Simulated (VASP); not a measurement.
Wanted: the native input for a VASP 6.6.1 run.

```
Task                   : single point
Functional             : PBE
Potentials or basis    : VASP PAW PBE potentials, release 64 (Br, N, Sn_d)
Cutoff                 : 520 eV
k mesh                 : 4 × 4 × 2
Occupations            : methfessel-paxton, width 0.112 eV
Spin                   : no spin polarisation
Dipole correction      : no
Further INCAR settings : ALGO = Normal; EDIFF = 1e-06; NBANDS = 35
```

The structure of SnBrN lies in POSCAR:

```
SnBrN
1.0
    4.1480470000      0.0742100000      0.1010260000
    0.0641940000      3.5490210000      0.0810950000
    0.2121380000      0.1968560000      8.8739060000
Br N Sn
2 2 2
Direct
    0.2411630388      0.2285060969      0.3395698085
    0.7905734385      0.7632125563      0.6386859186
    0.2662384664      0.3133307853      0.9343322357
    0.7287185602      0.7900706605      0.0423986572
    0.2456827801      0.7905643979      0.0950503455
    0.7514156148      0.2525049502      0.8830214786
```

The cell was built by a generator and needn't be a form met in nature.

These files were run (other wordings do the same):

INCAR

```
ALGO = Normal ; EDIFF = 1E-6
ENCUT = 520 ; GGA = PE
ISIF = 2 ; ISMEAR = 1
LASPH = True ; LCHARG = True
LELF = True ; LREAL = False
LVHAR = True ; LWAVE = False
NBANDS = 35 ; NELM = 100
PREC = Accurate ; SIGMA = 0.112
```

KPOINTS

```
k-points
0
Gamma
  4 4 2
```

Potentials or basis: VASP PAW PBE potentials, release 64 (Br, N, Sn_d).

The run is started by

```bash
$ cat potpaw_PBE.64/Br/POTCAR potpaw_PBE.64/N/POTCAR potpaw_PBE.64/Sn_d/POTCAR > POTCAR
$ mpirun -np 1 vasp_std > vasp.out
```

Results of the run:

```yaml
Pressure: 0.9 GPa
Largest_force: 2.302 eV/Å
Band_gap_on_the_k_mesh: 0.81 eV, direct
```

Caveat: the k mesh is coarse (spacing up to 0.44 Å⁻¹), so the values aren't converged; spin-orbit coupling is left out, which moves the levels of the heavy elements; forces of over 1 eV/Å show positions far from the minimum, so gaps and moduli don't describe the material at rest.

It took 110 s on 1 thread of Intel(R) Xeon(R) Platinum 8175M CPU @ 2.50GHz (Skylake/Cascade Lake), with other jobs on the host, peak memory 0.28 GiB.
